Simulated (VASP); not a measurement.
**Band-edge properties of PtF2 (Fm-3m)**

Wanted: where the band edges of PtF2 lie, how heavy the carriers are and how strain moves the gap. The cell is generated by rule, not measured, and may not be a known phase.

Calculated with VASP 6.6.1; PBEsol; plane waves and PAW (Pt, F), in the first sound run; inputs show where later runs differ.

The structure was built from a prototype and need not be the compound's stable phase.

## 1. Set-up

The structure is cubic, space group Fm-3m (No. 225). Conventional cell: a = 4.996 Å, b = 4.996 Å, c = 4.996 Å, α = 90.00°, β = 90.00°, γ = 90.00°. Nearest to Pt lie 8 F at 2.16 Å. F has 4 Pt at 2.16 Å nearest. Farther neighbours and most contacts between anions are not listed.

## 2. Relaxation of the atoms

The cell is kept as given; the atoms are relaxed first, so that no residual force shifts the band edges.

The input, INCAR:

```
SYSTEM = PtF2
PREC = Accurate
ENCUT = 520
EDIFF = 1E-06
NELM = 100
ISMEAR = 0
SIGMA = 0.02
LREAL = .FALSE.
ALGO = Normal
GGA = PS
NBANDS = 18
LORBIT = 11
LWAVE = .FALSE.
LCHARG = .FALSE.
KPAR = 4
IBRION = 2
NSW = 40
ISIF = 2
EDIFFG = -0.005
```

The input, POSCAR:

```
PtF2
1.0
    0.0000000000      2.4978500000      2.4978500000
    2.4978500000      0.0000000000      2.4978500000
    2.4978500000      2.4978500000      0.0000000000
Pt F
1 2
Direct
    0.0000000000      0.0000000000      0.0000000000
    0.2500000000      0.2500000000      0.2500000000
    0.7500000000      0.7500000000      0.7500000000
```

The input, KPOINTS:

```
Automatic mesh
0
Gamma
10 10 10
0 0 0
```

Potentials, in the order of the species: Pt and F (PBE family, release 64).

Launch:

```
$ mpirun -np 4 vasp_std
```

The log of the run:

```text
[banner, memory and clock lines left out]
running    4 mpi-ranks, on    1 nodes
 distrk:  each k-point on    1 cores,    4 groups
 distr:  one band on    1 cores,    1 groups

 POSCAR found type information on POSCAR PtF
 POSCAR found :  2 types and       3 ions
|                                                                             |
|               ----> ADVICE to this user running VASP <----                  |
|                                                                             |
|     You enforced a specific xc type in the INCAR file but a different       |
|     [... a line on the potential file left out ...]
|     I HOPE YOU KNOW WHAT YOU ARE DOING!                                     |
|                                                                             |

 LDA part: xc-table for (Slater+PW92), standard interpolation
 POSCAR, INCAR and KPOINTS ok, starting setup
 FFT: planning ... GRIDC
 FFT: planning ... GRID_SOFT
 FFT: planning ... GRID
 WAVECAR not read
 entering main loop
       N       E                     dE             d eps       ncg     rms          rms(c)
DAV:   1     0.147296668941E+03    0.14730E+03   -0.14207E+04  1716   0.131E+03
DAV:   2    -0.630155072911E+01   -0.15360E+03   -0.14967E+03  1920   0.313E+02
DAV:   3    -0.116648534372E+02   -0.53633E+01   -0.53272E+01  1900   0.580E+01
DAV:   4    -0.116919784737E+02   -0.27125E-01   -0.27122E-01  1824   0.450E+00
DAV:   5    -0.116921678847E+02   -0.18941E-03   -0.18941E-03  1832   0.384E-01    0.224E+01
DAV:   6    -0.109380355128E+02    0.75413E+00   -0.25062E+00  1734   0.182E+01    0.155E+01
DAV:   7    -0.109113146515E+02    0.26721E-01   -0.22370E-01  1716   0.573E+00    0.910E+00
DAV:   8    -0.109054739508E+02    0.58407E-02   -0.15998E-02  1730   0.133E+00    0.116E+00
DAV:   9    -0.109046059665E+02    0.86798E-03   -0.23542E-03  1788   0.504E-01    0.705E-02
DAV:  10    -0.109046578884E+02   -0.51922E-04   -0.14661E-04  1724   0.102E-01    0.324E-02
DAV:  11    -0.109046612028E+02   -0.33144E-05   -0.43832E-06  1762   0.170E-02    0.321E-02
DAV:  12    -0.109046617042E+02   -0.50145E-06   -0.37282E-06  1730   0.194E-02
   1 F= -.10904662E+02 E0= -.10903990E+02  d E =-.109047E+02
 curvature:   0.00 expect dE= 0.000E+00 dE for cont linesearch  0.000E+00
 trial: gam= 0.00000 g(F)=  0.460E-47 g(S)=  0.000E+00 ort = 0.000E+00 (trialstep = 0.100E+01)
 search vector abs. value=  0.100E-09
 reached required accuracy - stopping structural energy minimisation
```

The job ended after 12 s (4 MPI ranks of Intel Xeon Platinum 8488C (Sapphire Rapids), shared host; peak memory 0.65 GiB).

The logs omit lines about the potential files and the build; timing stands in the text.

From OUTCAR (step 2):

```text
ion  position               nearest neighbor table
   1  0.000  0.000  0.000-   3 2.16   3 2.16   3 2.16   2 2.16   3 2.16   2 2.16   2 2.16   2 2.16

  LATTYP: Found a face centered cubic cell.
 ALAT       =     4.9957000000

 Subroutine GETGRP returns: Found 48 space group operations
 (whereof 48 operations were pure point group operations)

The static configuration has the point symmetry O_h .

 Found     47 irreducible k-points:

   k-points           NKPTS =     47   k-points in BZ     NKDIM =     47   number of bands    NBANDS=     18

   dimension x,y,z NGX =    28 NGY =   28 NGZ =   28
   dimension x,y,z NGXF=    56 NGYF=   56 NGZF=   56

   ENCUT  =  520.0 eV  38.22 Ry    6.18 a.u.   6.57  6.57  6.57*2*pi/ulx,y,z

   NELECT =      24.0000    total number of electrons

 k-points in reciprocal lattice and weights: Automatic mesh
   0.00000000  0.00000000  0.00000000       0.001
   0.10000000  0.00000000  0.00000000       0.008
   0.20000000  0.00000000  0.00000000       0.008
   0.30000000  0.00000000  0.00000000       0.008
   0.40000000  0.00000000  0.00000000       0.008
   0.50000000  0.00000000  0.00000000       0.004
   0.10000000  0.10000000  0.00000000       0.006
   0.20000000  0.10000000  0.00000000       0.024
   0.30000000  0.10000000  0.00000000       0.024
[...]
-0.30000000  0.40000000  0.20000000       0.024
  -0.30000000  0.50000000  0.20000000       0.012

 average (electrostatic) potential at core
       1 -66.0148       2 -74.1960       3 -74.1960

 E-fermi :   7.6194

 k-point     1 :       0.0000    0.0000    0.0000
  band No.  band energies     occupation
    ...
      7       1.6046      2.00000
      8       1.6046      2.00000
      9       4.9056      2.00000
     10       4.9056      2.00000
     11       7.6065      1.63945
     12       8.5897      0.00000
     13       8.5897      0.00000
     14       8.5897      0.00000
     15      18.6509      0.00000
     16      18.6509      0.00000
    ...

 k-point     2 :       0.1000    0.0000    0.0000
  band No.  band energies     occupation
    ...
      6       1.3125      2.00000
      7       1.4720      2.00000
      8       1.4720      2.00000
      9       5.0011      2.00000
     10       5.0011      2.00000
     11       7.9839      0.00000
     12       8.4168      0.00000
     13       8.5126      0.00000
     14       8.5126      0.00000
     15      17.8973      0.00000
    ...

 k-point     3 :       0.2000    0.0000    0.0000
  band No.  band energies     occupation
    ...
      7       1.1663      2.00000
      8       1.1663      2.00000
      9       5.1809      2.00000
     10       5.1809      2.00000
     11       7.6083      1.56494
     12       8.3333      0.00000
     13       8.3333      0.00000
     14       9.2587      0.00000
     15      16.5936      0.00000
     16      19.6005      0.00000
    ...

  Total        8.7389313      8.7389313      8.7389313      0.0000000      0.0000000     -0.0000000
  in kB      449.2001015    449.2001015    449.2001015      0.0000000      0.0000000     -0.0000000
  external PRESSURE =     449.2001015 kB  Pullay stress =       0.0000000 kB

  energy-cutoff  :      520.00
  volume of cell :       31.17
      direct lattice vectors                 reciprocal lattice vectors
     0.000000000  2.497850000  2.497850000    -0.200172148  0.200172148  0.200172148
     2.497850000  0.000000000  2.497850000     0.200172148 -0.200172148  0.200172148
     2.497850000  2.497850000  0.000000000     0.200172148  0.200172148 -0.200172148

 POSITION                                       TOTAL-FORCE (eV/Angst)
 -----------------------------------------------------------------------------------
      0.00000      0.00000      0.00000         0.000000      0.000000      0.000000
      1.24893      1.24893      1.24893        -0.000000      0.000000      0.000000
      3.74678      3.74678      3.74678         0.000000     -0.000000     -0.000000
 -----------------------------------------------------------------------------------
    total drift:                                0.000000      0.000000      0.000000

  FREE ENERGIE OF THE ION-ELECTRON SYSTEM (eV)
  ---------------------------------------------------
  free  energy   TOTEN  =       -10.9046617042 eV

  energy  without entropy=      -10.9033181010  energy(sigma->0) =      -10.90398990

 reached required accuracy - stopping structural energy minimisation

 total charge
# of ion       s       p       d       tot
------------------------------------------
    1        0.398   0.439   8.196   9.034
    2        1.764   4.288   0.000   6.053
    3        1.764   4.288   0.000   6.053
--------------------------------------------------
tot          3.927   9.016   8.196  21.140

[... 3 further parts left out ...]
```

The PAW data sets were made with PBE, which is usual practice but a small mismatch for other functionals. The run keeps the 48 symmetry operations of its start, so it cannot find a distortion of lower symmetry.

The forces vanish from the start, and no atom moves.

Numbers from this step:

* SCF cycles: 12
* electrons: 24
* bands: 18
* irreducible k-points: 47
* symmetry operations: 48
* free energy (TOTEN): -10.90 eV
* energy at zero smearing: -10.90 eV
* Fermi energy: 7.619 eV
* pressure: 44.92 GPa
* metallic: yes

## 3. Bands on a dense mesh

A dense even mesh and a path are solved together, since either alone can miss a band edge.

INCAR, as its differences from that of step 2:

```diff
@@ -10,3 +10,3 @@
 GGA = PS
-NBANDS = 18
+NBANDS = 25
 LORBIT = 11
@@ -15,5 +15,2 @@
 KPAR = 4
-IBRION = 2
-NSW = 40
 ISIF = 2
-EDIFFG = -0.005
```

POSCAR is that of step 2.

The input, KPOINTS:

```
Automatic mesh
0
Gamma
14 14 14
0 0 0
```

The input, KPOINTS_OPT:

```
Line mode
24
Line-mode
Reciprocal
  0.00000000   0.00000000   0.00000000 GAMMA
  0.50000000   0.00000000   0.50000000 X

  0.50000000   0.00000000   0.50000000 X
  0.50000000   0.25000000   0.75000000 W

  0.50000000   0.25000000   0.75000000 W
  0.37500000   0.37500000   0.75000000 K

  0.37500000   0.37500000   0.75000000 K
  0.00000000   0.00000000   0.00000000 GAMMA

  0.00000000   0.00000000   0.00000000 GAMMA
  0.50000000   0.50000000   0.50000000 L

  0.50000000   0.50000000   0.50000000 L
  0.62500000   0.25000000   0.62500000 U

  0.62500000   0.25000000   0.62500000 U
  0.50000000   0.25000000   0.75000000 W

  0.50000000   0.25000000   0.75000000 W
  0.50000000   0.50000000   0.50000000 L

  0.50000000   0.50000000   0.50000000 L
  0.37500000   0.37500000   0.75000000 K

  0.62500000   0.25000000   0.62500000 U
  0.50000000   0.00000000   0.50000000 X
```

Launch:

```
$ mpirun -np 4 vasp_std
```

The log of the run:

```text
[banner, memory and clock lines left out]
running    4 mpi-ranks, on    1 nodes
 distrk:  each k-point on    1 cores,    4 groups
 distr:  one band on    1 cores,    1 groups

 POSCAR found type information on POSCAR PtF
 POSCAR found :  2 types and       3 ions
 [... a notice as in an earlier step ...]

 LDA part: xc-table for (Slater+PW92), standard interpolation
 POSCAR, INCAR and KPOINTS ok, starting setup
 FFT: planning ... GRIDC
 FFT: planning ... GRID_SOFT
 FFT: planning ... GRID
 WAVECAR not read
 entering main loop
       N       E                     dE             d eps       ncg     rms          rms(c)
DAV:   1     0.142558823026E+03    0.14256E+03   -0.13247E+04  5256   0.948E+02
DAV:   2    -0.699152477287E+01   -0.14955E+03   -0.14365E+03  6396   0.254E+02
DAV:   3    -0.116673589381E+02   -0.46758E+01   -0.46325E+01  6167   0.421E+01
DAV:   4    -0.116906811761E+02   -0.23322E-01   -0.23320E-01  6195   0.329E+00
DAV:   5    -0.116908643594E+02   -0.18318E-03   -0.18318E-03  6283   0.291E-01    0.224E+01
DAV:   6    -0.109377413537E+02    0.75312E+00   -0.16087E+00  5397   0.131E+01    0.157E+01
DAV:   7    -0.109122487511E+02    0.25493E-01   -0.18629E-01  5683   0.399E+00    0.897E+00
DAV:   8    -0.109057728603E+02    0.64759E-02   -0.12554E-02  6277   0.900E-01    0.826E-01
DAV:   9    -0.109053078586E+02    0.46500E-03   -0.12411E-03  6244   0.289E-01    0.659E-02
DAV:  10    -0.109053581476E+02   -0.50289E-04   -0.72713E-05  5539   0.536E-02    0.303E-02
DAV:  11    -0.109053632004E+02   -0.50528E-05   -0.34287E-06  6003   0.109E-02    0.178E-02
DAV:  12    -0.109053639376E+02   -0.73721E-06   -0.21971E-06  5484   0.107E-02
   1 F= -.10905364E+02 E0= -.10904851E+02  d E =-.102491E-02
 Start KPOINTS_OPT (optional k-point list driver)
k-point batch [1-104\240]
       N       E                     dE             ncg
DAV:   1     0.132559627362E+05   -0.60899E+05     5248
DAV:   2    -0.216638626165E+04   -0.15422E+05     6396
DAV:   3    -0.264243548028E+04   -0.47605E+03     6253
DAV:   4    -0.264498014534E+04   -0.25447E+01     6535
DAV:   5    -0.264500318342E+04   -0.23038E-01     6528
DAV:   6    -0.264500348967E+04   -0.30625E-03     6530
DAV:   7    -0.264500349407E+04   -0.43933E-05     5745
DAV:   8    -0.264500349432E+04   -0.25509E-06     4792
[...]
k-point batch [209-240\240]
       N       E                     dE             ncg
DAV:   1     0.720357669011E+05   -0.28574E+05     1624
DAV:   2     0.673428407370E+05   -0.46929E+04     1948
DAV:   3     0.672006414416E+05   -0.14220E+03     1958
DAV:   4     0.671999017370E+05   -0.73970E+00     2008
DAV:   5     0.671998953562E+05   -0.63809E-02     2071
DAV:   6     0.671998952738E+05   -0.82340E-04     2054
DAV:   7     0.671998952727E+05   -0.11456E-05     1814
DAV:   8     0.671998952726E+05   -0.69849E-07     1531
```

The job ended after 70 s (4 MPI ranks; peak memory 0.96 GiB).

From OUTCAR (step 3):

```text
The static configuration has the point symmetry O_h .

 Found    104 irreducible k-points:

   k-points           NKPTS =    104   k-points in BZ     NKDIM =    104   number of bands    NBANDS=     25

   NELECT =      24.0000    total number of electrons

 E-fermi :   7.6503

 k-point     1 :       0.0000    0.0000    0.0000
  band No.  band energies     occupation
    ...
      7       1.6040      2.00000
      8       1.6040      2.00000
      9       4.9074      2.00000
     10       4.9074      2.00000
     11       7.6070      1.99781
     12       8.5920      0.00000
     13       8.5920      0.00000
     14       8.5920      0.00000
     15      18.6513      0.00000
     16      18.6513      0.00000
    ...

 k-point     2 :       0.0714    0.0000    0.0000
  band No.  band energies     occupation
    ...
      6       1.4482      2.00000
      7       1.5339      2.00000
      8       1.5339      2.00000
      9       4.9589      2.00000
     10       4.9589      2.00000
     11       7.8250      0.00000
     12       8.4830      0.00000
     13       8.5515      0.00000
     14       8.5515      0.00000
     15      18.2275      0.00000
    ...

  Total        8.7295894      8.7295894      8.7295894     -0.0000000     -0.0000000      0.0000000
  in kB      448.7199111    448.7199111    448.7199111     -0.0000000     -0.0000000      0.0000000
  external PRESSURE =     448.7199111 kB  Pullay stress =       0.0000000 kB

 POSITION                                       TOTAL-FORCE (eV/Angst)
 -----------------------------------------------------------------------------------
      0.00000      0.00000      0.00000         0.000000      0.000000     -0.000000
      1.24893      1.24893      1.24893        -0.000000      0.000000     -0.000000
      3.74678      3.74678      3.74678         0.000000     -0.000000      0.000000
 -----------------------------------------------------------------------------------
    total drift:                                0.000000      0.000000      0.000000

  FREE ENERGIE OF THE ION-ELECTRON SYSTEM (eV)
  ---------------------------------------------------
  free  energy   TOTEN  =       -10.9053639376 eV

  energy  without entropy=      -10.9043390304  energy(sigma->0) =      -10.90485148

 total charge
# of ion       s       p       d       tot
------------------------------------------
    1        0.398   0.439   8.198   9.034
    2        1.764   4.289   0.000   6.053
    3        1.764   4.289   0.000   6.053
--------------------------------------------------
tot          3.926   9.016   8.198  21.140

[... 6 parts as in an earlier step ...]

[... 6 further parts left out ...]
```

Numbers from this step:

| Quantity | Value |
| --- | --- |
| bands | 25 |
| irreducible k-points | 104 |
| free energy (TOTEN) | -10.91 eV |
| Fermi energy | 7.650 eV |
| pressure | 44.87 GPa |

The electronic bands at the labelled points (eV, zero at the Fermi level; # counts the bands kept):

| point | #8 | #9 | #10 | #11 | #12 | #13 |
| --- | --- | --- | --- | --- | --- | --- |
| Γ | -2.74 | -0.04 | 0.94 | 0.94 | 0.94 | 11.00 |
| 0.52 of the way | -2.37 | -0.10 | 0.10 | 0.10 | 2.82 | 8.56 |
| X | -2.08 | -1.85 | -0.35 | -0.35 | 6.46 | 8.06 |
| 0.48 of the way | -2.06 | -1.73 | -0.67 | -0.32 | 6.44 | 8.78 |
| W | -2.03 | -1.30 | -1.30 | -0.29 | 6.42 | 8.98 |
| 0.48 of the way | -2.05 | -1.44 | -1.03 | -0.24 | 6.36 | 8.78 |
| K | -2.04 | -1.44 | -0.91 | -0.18 | 6.31 | 8.66 |
| 0.48 of the way | -2.13 | -0.41 | -0.30 | 0.49 | 3.30 | 8.17 |
| Γ | -2.74 | -0.04 | 0.94 | 0.94 | 0.94 | 11.00 |
| 0.52 of the way | -2.39 | -0.52 | 0.58 | 0.58 | 2.43 | 8.19 |
| L | -2.44 | -1.69 | 0.43 | 0.43 | 5.23 | 5.91 |
| 0.52 of the way | -2.22 | -1.55 | -0.26 | 0.15 | 5.64 | 6.87 |
| U | -2.04 | -1.44 | -0.91 | -0.18 | 6.31 | 8.66 |
| 0.48 of the way | -2.05 | -1.44 | -1.01 | -0.24 | 6.35 | 8.76 |
| W | -2.03 | -1.30 | -1.30 | -0.29 | 6.42 | 8.98 |
| 0.48 of the way | -2.24 | -1.51 | -0.42 | 0.06 | 5.76 | 7.15 |
| L | -2.44 | -1.69 | 0.43 | 0.43 | 5.23 | 5.91 |
| 0.48 of the way | -2.25 | -1.58 | -0.16 | 0.19 | 5.58 | 6.73 |
| K | -2.04 | -1.44 | -0.91 | -0.18 | 6.31 | 8.66 |
| jump to U | -2.04 | -1.44 | -0.91 | -0.18 | 6.31 | 8.66 |
| 0.48 of the way | -2.07 | -1.76 | -0.57 | -0.30 | 6.44 | 8.49 |
| X | -2.08 | -1.85 | -0.35 | -0.35 | 6.46 | 8.06 |

Of the projections kept (Pt, F), the largest for each band there; the rest of the weight can lie on other orbitals:

| point | #8 | #9 | #10 | #11 | #12 | #13 |
| --- | --- | --- | --- | --- | --- | --- |
| Γ | Pt 1.00 | Pt 0.73 | Pt 0.71 | Pt 0.71 | Pt 0.71 | Pt 1.00 |
| X | Pt 1.00 | Pt 0.94 | Pt 0.77 | Pt 0.77 | Pt 0.67 | Pt 0.78 |
| W | Pt 0.86 | Pt 0.89 | Pt 0.89 | Pt 0.76 | Pt 0.69 | Pt 0.57 |
| K | Pt 0.96 | Pt 0.89 | Pt 0.83 | Pt 0.76 | Pt 0.68 | Pt 0.54 |
| Γ | Pt 1.00 | Pt 0.73 | Pt 0.71 | Pt 0.71 | Pt 0.71 | Pt 1.00 |
| L | Pt 0.99 | Pt 0.95 | Pt 0.71 | Pt 0.71 | Pt 0.64 | F 0.61 |

At 44.9 GPa the cell is away from the equilibrium volume of this level: left free, it would expand.

(Part 1 of 3 ends here.)

[Lines on the potential files, build, host, timing and source positions are cut from VASP's logs without a mark.]

[Logs are printed without paths, hosts, clocks, repeated set-up lines and the standing remarks that a program may print on its own settings, such as how far it seeks lower states.]

[Hosts, paths, dates, database ids (printed as entryN), source tags and the programs' standing remarks are cut or masked in the printed files.]

[In band tables of VASP the shares of atoms and orbitals are scaled to a sum of 1 inside the atoms' spheres.]
